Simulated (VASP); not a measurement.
# ZnBr2 (P6_3/mmc) in VASP: notebook, part 2 of 2

VASP 6.6.1. The steps go on from the part before.

**4. Single point, PBEsol**

Input file INCAR:

```
  ALGO = Normal
  EDIFF = 1E-6
  ENCUT = 500
  GGA = PS
  GGA_COMPAT = False
  ISIF = 2
  ISMEAR = 0
  LASPH = True
  LCHARG = False
  LREAL = False
  LWAVE = False
  NBANDS = 35
  NELM = 120
  PREC = Accurate
  SIGMA = 0.01
```

Input file KPOINTS:

```
k-points
0
Gamma
  6 6 2
```

Input file POSCAR:

```
ZnBr2
1.0
    3.6275646328      0.0000000000      0.0000000000
   -1.8137823164      3.1415631259      0.0000000000
    0.0000000000      0.0000000000     13.1094506187
Zn Br
2 4
Direct
    0.3333333333      0.6666666667      0.2500000000
    0.6666666667      0.3333333333      0.7500000000
    0.6666666667      0.3333333333      0.3745337556
    0.6666666667      0.3333333333      0.1254662444
    0.3333333333      0.6666666667      0.8745337556
    0.3333333333      0.6666666667      0.6254662444
```

The run is started by

```sh
$ cat potpaw_PBE.64/Zn/POTCAR potpaw_PBE.64/Br/POTCAR > POTCAR
$ mpirun -np 1 vasp_std > vasp.out
```

Wall time 83 s (1 thread of Intel Xeon 8481C, shared host); peak memory 0.27 GiB.

Results (log left out):

```
Free energy            : -14.3889 eV
Pressure               : -0.3 GPa
Largest force          : 0.102 eV/Å
Band gap on the k mesh : 2.18 eV
```

Forces on the atoms (eV/Å):
```
Zn   0.000  0.000  0.000
Zn   0.000  0.000  0.000
Br   0.000  0.000 -0.102
Br   0.000  0.000  0.102
Br   0.000  0.000 -0.102
Br   0.000  0.000  0.102
```

Stress tensor (GPa, compression positive):
```
-0.35  0.00  0.00
 0.00 -0.35  0.00
 0.00  0.00 -0.20
```

Levels at points of the mesh, in eV from the valence-band top:
```csv
k point,band 24,band 25,band 26,band 27,band 28,band 29
"(0.00, 0.00, 0.00)",-0.10,0.00,0.00,2.18,3.21,5.73
"(0.50, 0.00, 0.00)",-0.68,-0.47,-0.18,2.33,3.00,4.49
"(0.00, 0.00, 0.50)",-0.04,-0.04,-0.04,2.74,2.74,5.94
"(0.50, 0.00, 0.50)",-0.57,-0.49,-0.49,2.67,2.67,4.83
```

Caveat: the PAW data sets were made with another functional, which shifts forces and pressure a little; this functional lacks dispersion, which binds layers or chains, so the pressure and a relaxed spacing across them are unreliable. A k mesh can miss the band edges.

**5. Single point, PBEsol**

Input file INCAR:

```
PREC = Accurate ; ENCUT = 500
EDIFF = 1E-6 ; ISMEAR = 1
SIGMA = 0.001 ; LREAL = F
LASPH = T ; NELM = 120
ALGO = Normal ; ISIF = 2
LWAVE = F ; LCHARG = F
GGA = PS ; NBANDS = 35
GGA_COMPAT = F
```

Input file KPOINTS:

```
regular mesh
0
Gamma
  6 6 2
```

POSCAR is that of step 4.

Potentials or basis: VASP PAW PBE potentials, release 64 (Zn, Br).

The run is started by

```sh
$ cat potpaw_PBE.64/Zn/POTCAR potpaw_PBE.64/Br/POTCAR > POTCAR
$ mpirun -np 1 vasp_std > vasp.out
```

OUTCAR:

```text
PREC = Accurate
   ENCUT = 500
   EDIFF = 1E-6
   ISMEAR = 1
   LREAL = F
   LASPH = T
   NELM = 120
   ISIF = 2
   GGA = PS

 ion  position               nearest neighbor table
   1  0.333  0.667  0.250-   3 2.66   4 2.66   3 2.66   4 2.66   3 2.66   4 2.66
   2  0.667  0.333  0.750-   5 2.66   6 2.66   5 2.66   6 2.66   5 2.66   6 2.66
   3  0.667  0.333  0.375-   1 2.66   1 2.66   1 2.66
   4  0.667  0.333  0.125-   1 2.66   1 2.66   1 2.66
   5  0.333  0.667  0.875-   2 2.66   2 2.66   2 2.66
   6  0.333  0.667  0.625-   2 2.66   2 2.66   2 2.66

  LATTYP: Found a hexagonal cell.
[... 727 lines left out ...]
  -------------------------------------------------------------------------------------
  Total       -0.3297481     -0.3297481     -0.1868843      0.0000000     -0.0000000     -0.0000000
  in kB       -3.5362865     -3.5362865     -2.0041854      0.0000000     -0.0000000     -0.0000000
  external PRESSURE =      -3.0255861 kB  Pullay stress =       0.0000000 kB

 VOLUME and BASIS-vectors are now :
 -----------------------------------------------------------------------------
  energy-cutoff  :      500.00
  volume of cell :      149.40
      direct lattice vectors                 reciprocal lattice vectors
     3.627564633  0.000000000  0.000000000     0.275667039  0.159156439  0.000000000
    -1.813782316  3.141563126  0.000000000     0.000000000  0.318312878  0.000000000
     0.000000000  0.000000000 13.109450619     0.000000000  0.000000000  0.076280847

 POSITION                                       TOTAL-FORCE (eV/Angst)
 -----------------------------------------------------------------------------------
     -0.00000      2.09438      3.27736         0.000000      0.000000      0.000000
      1.81378      1.04719      9.83209        -0.000000      0.000000      0.000000
      1.81378      1.04719      4.90993        -0.000000     -0.000000     -0.102061
      1.81378      1.04719      1.64479        -0.000000     -0.000000      0.102061
     -0.00000      2.09438     11.46466         0.000000     -0.000000     -0.102061
     -0.00000      2.09438      8.19952         0.000000     -0.000000      0.102061
 -----------------------------------------------------------------------------------
    total drift:                               -0.000000      0.000000      0.000000

  FREE ENERGIE OF THE ION-ELECTRON SYSTEM (eV)
  ---------------------------------------------------
  free  energy   TOTEN  =       -14.3889284223 eV

  energy  without entropy=      -14.3889284223  energy(sigma->0) =      -14.38892842
```

Wall time 68 s (1 thread of Intel Xeon 8481C, shared host); peak memory 0.27 GiB.

What came out:

| Property | Result |
| --- | --- |
| Free energy | -14.3889 eV |
| Pressure | -0.3 GPa |
| Largest force | 0.102 eV/Å |
| Band gap on the k mesh | 2.18 eV |

Forces in eV/Å, atoms in the order of the input:
```
Zn   0.000  0.000  0.000
Zn   0.000  0.000  0.000
Br   0.000  0.000 -0.102
Br   0.000  0.000  0.102
Br   0.000  0.000 -0.102
Br   0.000  0.000  0.102
```

Caveat: the PAW data sets were made with another functional, which shifts forces and pressure a little; this functional lacks dispersion, which binds layers or chains, so the pressure and a relaxed spacing across them are unreliable.

**6. Overview**

```csv
k mesh,smearing,gap on the mesh (eV),pressure (GPa),largest force (eV/Å)
2 × 2 × 2,gaussian 0.01 eV,2.04,5.4,0.06
6 × 6 × 2,gaussian 0.001 eV,2.18,-0.3,0.10
6 × 6 × 2,gaussian 0.01 eV,2.18,-0.3,0.10
6 × 6 × 2,methfessel-paxton 0.001 eV,2.18,-0.3,0.10
```

Alike in all rows: task single point; level PBEsol; potentials or basis VASP PAW PBE potentials, release 64 (Zn, Br); no spin polarisation; cell as given; cutoff (eV) 500.

Caveats: some runs use coarse meshes; the PAW data sets were made with another functional, which shifts forces and pressure a little; this functional lacks dispersion, which binds layers or chains, so the pressure and a relaxed spacing across them are unreliable.

Total energies depend on the potentials used, so only differences within one code and one set of settings carry meaning.
